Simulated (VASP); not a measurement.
# Al3InN4 (Pmn2_1) in VASP: relaxation of cell and atoms with PBE

Aim: the relaxation of cell and atoms of Al3InN4 with PBE.

Everything below comes from runs of VASP 6.6.1. Logs are shortened: lines on timing, memory, paths and dates and some standing lists are left out, and cuts for length are marked.

## (1) The crystal as given

Symmetry: Pmn2_1, No. 31, orthorhombic system. Conventional cell: a = 6.549 Å, b = 5.670 Å, c = 5.235 Å, α = 90.00°, β = 90.00°, γ = 90.00°. Around Al (site symmetry m) lie 4 N at 1.96 to 2.00 Å. Around Al (site symmetry 1) lie 4 N at 1.96 to 2.00 Å. Around In (site symmetry m) lie 4 N at 2.00 to 2.02 Å. N (site symmetry m) has 3 Al at 1.96 to 2.00 Å and 1 In at 2.00 Å as nearest neighbours. N (site symmetry 1) has 3 Al at 1.96 to 2.00 Å and 1 In at 2.00 Å as nearest neighbours. N (site symmetry m) has 3 Al at 1.98 Å and 1 In at 2.02 Å as nearest neighbours.

The cell was built by a generator and needn't be a form met in nature.

## (2) Relaxation of cell and atoms, PBE

File INCAR:

```
  PREC = Normal
  ENCUT = 520
  EDIFF = 1E-4
  ISMEAR = 0
  SIGMA = 0.15
  LREAL = Auto
  LASPH = True
  NELM = 60
  ALGO = Fast
  ISIF = 3
  LWAVE = False
  LCHARG = False
  GGA = PE
  IBRION = 2
  NSW = 24
  EDIFFG = -0.08
```

File KPOINTS:

```
Automatic mesh
0
Gamma
  2 3 3
```

File POSCAR:

```
Al3InN4
1.0
    6.5491441600      0.0000000000      0.0000000000
    0.0000000000      5.6698609200      0.0000000000
    0.0000000000      0.0000000000      5.2352726500
Al In N
6 2 8
Direct
    0.0000000000      0.1667000000      0.5000000000
    0.2500000000      0.6667000000      0.5000000000
    0.7500000000      0.6667000000      0.5000000000
    0.5000000000      0.8333000000      0.0000000000
    0.7500000000      0.3333000000      0.0000000000
    0.2500000000      0.3333000000      0.0000000000
    0.5000000000      0.1667000000      0.5000000000
    0.0000000000      0.8333000000      0.0000000000
    0.0000000000      0.1667000000      0.8750000000
    0.2500000000      0.6667000000      0.8750000000
    0.7500000000      0.6667000000      0.8750000000
    0.0000000000      0.8333000000      0.3850000000
    0.5000000000      0.8333000000      0.3750000000
    0.7500000000      0.3333000000      0.3750000000
    0.2500000000      0.3333000000      0.3750000000
    0.5000000000      0.1667000000      0.8850000000
```

Potentials or basis: VASP PAW PBE potentials, release 64 (Al, In_d, N).

Launch:

```console
$ cat potpaw_PBE.64/Al/POTCAR potpaw_PBE.64/In_d/POTCAR potpaw_PBE.64/N/POTCAR > POTCAR
$ mpirun -np 1 vasp_std > vasp.out
```

OUTCAR:

```text
PREC = Normal
   ENCUT = 520
   EDIFF = 1E-4
   ISMEAR = 0
   LREAL = Auto
   LASPH = True
   NELM = 60
   ISIF = 3
   GGA = PE
   IBRION = 2
   NSW = 24
   EDIFFG = -0.08

 ion  position               nearest neighbor table
   1  0.000  0.167  0.500-   9 1.96  12 1.98  14 2.00  15 2.00   5 3.23   6 3.23   5 3.23   6 3.23
                             8 3.23   8 3.23   2 3.27   3 3.27   2 3.27   3 3.27   7 3.27   7 3.27
   2  0.250  0.667  0.500-  10 1.96  12 1.98  13 2.00  15 2.00   4 3.23   8 3.23   4 3.23   8 3.23
                             6 3.23   6 3.23   1 3.27   7 3.27   1 3.27   7 3.27   3 3.27   3 3.27
   3  0.750  0.667  0.500-  11 1.96  12 1.98  13 2.00  14 2.00   4 3.23   8 3.23   4 3.23   8 3.23
                             5 3.23   5 3.23   1 3.27   7 3.27   1 3.27   7 3.27   2 3.27   2 3.27
   4  0.500  0.833  0.000-  13 1.96  16 1.98  10 2.00  11 2.00   2 3.23   3 3.23   2 3.23   3 3.23
                             7 3.23   7 3.23   5 3.27   6 3.27   5 3.27   6 3.27   8 3.27   8 3.27
   5  0.750  0.333  0.000-  14 1.96  16 1.98   9 2.00  11 2.00   1 3.23   7 3.23   1 3.23   7 3.23
                             3 3.23   3 3.23   8 3.27   4 3.27   4 3.27   8 3.27   6 3.27   6 3.27
   6  0.250  0.333  0.000-  15 1.96  16 1.98   9 2.00  10 2.00   1 3.23   7 3.23   1 3.23   7 3.23
                             2 3.23   2 3.23   8 3.27   4 3.27   4 3.27   8 3.27   5 3.27   5 3.27
   7  0.500  0.167  0.500-  14 2.00  15 2.00  13 2.00  16 2.02   5 3.23   6 3.23   5 3.23   6 3.23
                             4 3.23   4 3.23   2 3.27   3 3.27   2 3.27   3 3.27   1 3.27   1 3.27
   8  0.000  0.833  0.000-  10 2.00  11 2.00   9 2.00  12 2.02   2 3.23   3 3.23   2 3.23   3 3.23
                             1 3.23   1 3.23   6 3.27   5 3.27   5 3.27   6 3.27   4 3.27   4 3.27
   9  0.000  0.167  0.875-   1 1.96   5 2.00   6 2.00   8 2.00
  10  0.250  0.667  0.875-   2 1.96   4 2.00   8 2.00   6 2.00
  11  0.750  0.667  0.875-   3 1.96   4 2.00   8 2.00   5 2.00
  12  0.000  0.833  0.385-   2 1.98   3 1.98   1 1.98   8 2.02
  13  0.500  0.833  0.375-   4 1.96   3 2.00   2 2.00   7 2.00
  14  0.750  0.333  0.375-   5 1.96   1 2.00   7 2.00   3 2.00
  15  0.250  0.333  0.375-   6 1.96   1 2.00   7 2.00   2 2.00
  16  0.500  0.167  0.885-   5 1.98   6 1.98   4 1.98   7 2.02

  LATTYP: Found a simple orthorhombic cell.
 ALAT       =     5.2352726500
 B/A-ratio  =     1.0830115830
 C/A-ratio  =     1.2509652501

  Lattice vectors:

 A1 = (   0.0000000000,   0.0000000000,  -5.2352726500)
 A2 = (   0.0000000000,   5.6698609200,   0.0000000000)
 A3 = (   6.5491441600,   0.0000000000,   0.0000000000)

Analysis of symmetry for initial positions (statically):
=====================================================================
 Subroutine PRICEL returns:
 Original cell was already a primitive cell.

 Routine SETGRP: Setting up the symmetry group for a
 simple orthorhombic supercell.

 Subroutine GETGRP returns: Found  4 space group operations
 (whereof  2 operations were pure point group operations)
 out of a pool of  8 trial point group operations.

The static configuration has the point symmetry C_1h.
 The point group associated with its full space group is C_2v.

Analysis of symmetry for dynamics (positions and initial velocities):
=====================================================================
 Subroutine PRICEL returns:
 Original cell was already a primitive cell.

 Routine SETGRP: Setting up the symmetry group for a
 simple orthorhombic supercell.

 Subroutine GETGRP returns: Found  4 space group operations
 (whereof  2 operations were pure point group operations)
 out of a pool of  8 trial point group operations.

The dynamic configuration has the point symmetry C_1h.
 The point group associated with its full space group is C_2v.

 Subroutine INISYM returns: Found  4 space group operations
 (whereof  2 operations are pure point group operations),
 and found     1 'primitive' translations

----------------------------------------------------------------------------------------

                                     Primitive cell

  volume of cell :     194.4000

  direct lattice vectors                    reciprocal lattice vectors
     6.549144160  0.000000000  0.000000000     0.152691707  0.000000000  0.000000000
     0.000000000  5.669860920  0.000000000     0.000000000  0.176371169  0.000000000
     0.000000000  0.000000000  5.235272650     0.000000000  0.000000000  0.191012019

  length of vectors
     6.549144160  5.669860920  5.235272650     0.152691707  0.176371169  0.191012019

  position of ions in fractional coordinates (direct lattice)
     0.000000000  0.166700000  0.500000000
     0.250000000  0.666700000  0.500000000
     0.750000000  0.666700000  0.500000000
     0.500000000  0.833300000  0.000000000
     0.750000000  0.333300000  0.000000000
     0.250000000  0.333300000  0.000000000
[... 8 lines left out ...]
     0.250000000  0.333300000  0.375000000
[... 34 lines left out ...]
     0.000000000  0.000000000  0.063670673     0.000000000  0.000000000  0.333333333

  Length of vectors
     0.076345853  0.058790390  0.063670673

  Shift w.r.t. Gamma in fractional coordinates (k-lattice)
     0.000000000  0.000000000  0.000000000

 Subroutine IBZKPT returns following result:
 ===========================================

 Found      8 irreducible k-points:

 Following reciprocal coordinates:
            Coordinates               Weight
  0.000000  0.000000  0.000000      1.000000
  0.500000  0.000000  0.000000      1.000000
  0.000000  0.333333  0.000000      2.000000
  0.500000  0.333333  0.000000      2.000000
  0.000000  0.000000  0.333333      2.000000
  0.500000  0.000000  0.333333      2.000000
  0.000000  0.333333  0.333333      4.000000
  0.500000  0.333333  0.333333      4.000000
   k-points           NKPTS =      8   k-points in BZ     NKDIM =      8   number of bands    NBANDS=     51
   number of dos      NEDOS =    301   number of ions     NIONS =     16
   total plane-waves  NPLWV =  38400
   dimension x,y,z NGX =    40 NGY =   32 NGZ =   30
   dimension x,y,z NGXF=    80 NGYF=   64 NGZF=   60
   ions per type =               6   2   8
   NGX,Y,Z   is equivalent  to a cutoff of  10.15,  9.38,  9.53 a.u.
   NGXF,Y,Z  is equivalent  to a cutoff of  20.31, 18.77, 19.05 a.u.
 SYSTEM =  unknown system
   PREC   = normal    normal or accurate (medium, high low for compatibility)
   ISTART =      0    job   : 0-new  1-cont  2-samecut
   ICHARG =      2    charge: 1-file 2-atom 10-const
   ISPIN  =      1    spin polarized calculation?
   LNONCOLLINEAR =      F non collinear calculations
   LSORBIT =      F    spin-orbit coupling
   LASPH  =      T    aspherical Exc in radial PAW
   ENCUT  =  520.0 eV  38.22 Ry    6.18 a.u.  12.18 10.54  9.73*2*pi/ulx,y,z
   NELM   =     60;   NELMIN=  2; NELMDL= -5     # of ELM steps
   EDIFF  = 0.1E-03   stopping-criterion for ELM
   LREAL  =      T    real-space projection
   EDIFFG = -.8E-01   stopping-criterion for IOM
   NSW    =     24    number of steps for IOM
   IBRION =      2    ionic relax: 0-MD 1-quasi-New 2-CG
   NFREE  =      1    steps in history (QN), initial steepest desc. (CG)
   ISIF   =      3    stress and relaxation
   ISYM   =      2    0-nonsym 1-usesym 2-fastsym
   POTIM  = 0.5000    time-step for ionic-motion
   TEBEG  =    0.0;   TEEND  =   0.0 temperature during run
   PSTRESS=    0.0 pullay stress
   NELECT =      84.0000    total number of electrons
   NUPDOWN=      -1.0000    fix difference up-down
   EMIN   =  10.00;   EMAX   =-10.00  energy-range for DOS
   EFERMI =   0.00;   METHOD = LEGACY
   ISMEAR =     0;   SIGMA  =   0.15  broadening in eV -4-tet -1-fermi 0-gaus
   EFERMI_NEDOS =   21; number of points for ismear=-14 and -15
   IALGO  =     68    algorithm
   IMIX   =      4    mixing-type and parameters
     AMIX     =   0.40;   BMIX     =  1.00
     AMIX_MAG =   1.60;   BMIX_MAG =  1.00
  volume/ion in A,a.u.               =      12.15        81.99
  Fermi-wavevector in a.u.,A,eV,Ry     =   1.237663  2.338844 20.841546  1.531810
  Thomas-Fermi vector in A             =   2.372221
   LORBIT       =      0    0 simple, 1 ext, 2 COOP (PROOUT), +10 PAW based schemes
   GGA     = PE    functional components
   LHFCALC =     F    Hartree Fock is set to
   AEXX    =    0.0000 exact exchange contribution
   IVDW    =     0    specifies the selected vdW correction
   LEPSILON=     F    determine dielectric tensor
   LRPA    =     F    only Hartree local field effects (RPA)
 conjugate gradient relaxation of ions
 non-spin polarized calculation
 RMM-DIIS sequential band-by-band and
 Gauss-broadening in eV      SIGMA  =   0.15
  energy-cutoff  :      520.00
  volume of cell :      194.40
 maximum number of plane-waves:      5256
   NGX = 25   NGY = 21   NGZ = 19

--------------------------------------- Ionic step        1  -------------------------------------------

 number of electron      84.0000016 magnetization

 Free energy of the ion-electron system (eV)
  ---------------------------------------------------
  ext. energy  EPLUGINS =         0.00000000
  ---------------------------------------------------
  free energy    TOTEN  =      -107.62277927 eV

  energy without entropy =     -107.62277927  energy(sigma->0) =     -107.62277927

------------------------ aborting loop because EDIFF is reached ----------------------------------------

  FORCE on cell =-STRESS in cart. coord.  units (eV):
  Direction    XX          YY          ZZ          XY          YZ          ZX
  --------------------------------------------------------------------------------------
  -------------------------------------------------------------------------------------
  Total       -1.2377460     -1.4951324      2.5809222      0.0000000      0.0000000      0.0000000
  in kB      -10.2010732    -12.3223625     21.2710653      0.0000000      0.0000000      0.0000000
  external PRESSURE =      -0.4174568 kB  Pullay stress =       0.0000000 kB
[... 131 lines left out ...]
  FREE ENERGIE OF THE ION-ELECTRON SYSTEM (eV)
  ---------------------------------------------------
  free  energy   TOTEN  =      -110.1290075084 eV

  energy  without entropy=     -110.1290075084  energy(sigma->0) =     -110.12900751

[... ionic steps 4 to 7 ...]

--------------------------------------- Ionic step        8  -------------------------------------------

 number of electron      84.0000031 magnetization

------------------------ aborting loop because EDIFF is reached ----------------------------------------
[... 95 lines left out ...]
--------------------------------------- Ionic step       10  -------------------------------------------

 number of electron      84.0000022 magnetization

 Free energy of the ion-electron system (eV)
  ---------------------------------------------------
  ext. energy  EPLUGINS =         0.00000000
  ---------------------------------------------------
  free energy    TOTEN  =      -110.30427860 eV

  energy without entropy =     -110.30427860  energy(sigma->0) =     -110.30427860

 E-fermi :   6.7430     XC(G=0): -10.8487

 val. band max:        6.0422731407   @ k =   0.0000   0.0000   0.0000
 cond. band min:       8.5787135208   @ k =   0.0000   0.0000   0.0000
 fundamental gap:      2.5364403801
 Fermi energy:         6.7430092343

 k-point     1 :       0.0000    0.0000    0.0000
  band No.  band energies     occupation
      1      -8.7139      2.00000
      2      -7.8722      2.00000
      3      -7.7814      2.00000
      4      -7.7794      2.00000
      5      -7.5124      2.00000
      6      -7.5096      2.00000
[... 464 lines left out ...]
  FREE ENERGIE OF THE ION-ELECTRON SYSTEM (eV)
  ---------------------------------------------------
  free  energy   TOTEN  =      -110.3042785982 eV

  energy  without entropy=     -110.3042785982  energy(sigma->0) =     -110.30427860

 reached required accuracy - stopping structural energy minimisation
```

Wall time 3.4 min (1 thread of AMD EPYC 9R45 (Zen 5), shared host); peak memory 0.2 GiB.

What came out:

```yaml
Free_energy: -110.3043 eV
Relaxed_volume: 11.78 Å³/atom
Relaxed_cell: a = 6.476 Å, b = 5.576 Å, c = 5.221 Å, α = 90.00°, β = 90.00°, γ = 90.00°
Space_group_after_relaxing_to_0.05_Å: Pmn2_1 (No. 31)
Energy_gained_by_relaxing: 167.6 meV/atom
Ionic_steps: 10
Pressure_after_relaxing: 0.0 GPa
Largest_force_after_relaxing: 0.080 eV/Å
Band_gap_on_the_k_mesh: 2.54 eV, direct
```

Forces on the atoms (eV/Å):
```
Al   0.000 -0.030 -0.022
Al  -0.019  0.032  0.031
Al   0.019  0.032  0.031
Al   0.000  0.030 -0.022
Al  -0.019 -0.032  0.031
Al   0.019 -0.032  0.031
In   0.000 -0.049  0.036
In   0.000  0.049  0.036
N    0.000  0.056 -0.056
N    0.030 -0.037 -0.004
N   -0.030 -0.037 -0.004
N    0.000 -0.004 -0.013
N    0.000 -0.056 -0.056
N    0.030  0.037 -0.004
N   -0.030  0.037 -0.004
N    0.000  0.004 -0.013
```

Stress tensor (GPa, compression positive):
```
-0.08  0.00  0.00
 0.00  0.25  0.00
 0.00  0.00 -0.11
```

The path:
| step | energy change (eV) | largest force (eV/Å) | pressure (GPa) | volume (Å³) |
| --- | --- | --- | --- | --- |
| 1 | 0.0000 | 3.9439 | -0.04 | 194.40 |
| 2 | -2.5049 | 0.6521 | -4.91 | 194.30 |
| 3 | -2.5062 | 0.6451 | -4.90 | 194.30 |
| 4 | -2.5961 | 0.2614 | 4.50 | 184.10 |
| 5 | -2.6514 | 0.2992 | 0.88 | 187.88 |
| 6 | -2.6513 | 0.3151 | 0.45 | 188.04 |
| 7 | -2.6706 | 0.1709 | -0.01 | 188.72 |
| 8 | -2.6715 | 0.2171 | -0.30 | 188.95 |
| 9 | -2.6802 | 0.1017 | -0.04 | 188.68 |
| 10 | -2.6815 | 0.0797 | 0.02 | 188.55 |

Final structure:
```
CELL_PARAMETERS angstrom
6.47648 0.00000 0.00000
0.00000 5.57641 0.00000
0.00000 0.00000 5.22082
ATOMIC_POSITIONS crystal
Al 0.00000 0.17934 0.50029
Al 0.24953 0.66255 0.49930
Al 0.75047 0.66255 0.49930
Al 0.50000 0.82066 0.00029
Al 0.74953 0.33745 0.99930
Al 0.25047 0.33745 0.99930
In 0.50000 0.16484 0.49712
In 0.00000 0.83516 0.99712
N 0.00000 0.20309 0.86633
N 0.27181 0.65271 0.86399
N 0.72819 0.65271 0.86399
N 0.00000 0.84167 0.41968
N 0.50000 0.79691 0.36633
N 0.77181 0.34729 0.36399
N 0.22819 0.34729 0.36399
N 0.50000 0.15833 0.91968
```

Levels at points of the mesh, in eV from the valence-band top:
```csv
k point,band 39,band 40,band 41,band 42,band 43,band 44,band 45,band 46
"(0.00, 0.00, 0.00)",-0.17,-0.09,-0.01,0.00,2.54,4.67,5.36,5.71
"(0.50, 0.00, 0.00)",-0.39,-0.39,-0.31,-0.31,4.33,4.33,5.25,5.25
```

Caveat: the k mesh is coarse (spacing up to 0.48 Å⁻¹), so the values aren't converged; spin-orbit coupling is left out, which moves the levels of the heavy elements; the relaxation stopped at a loose force limit of 0.08 eV/Å, so its end isn't a converged minimum.
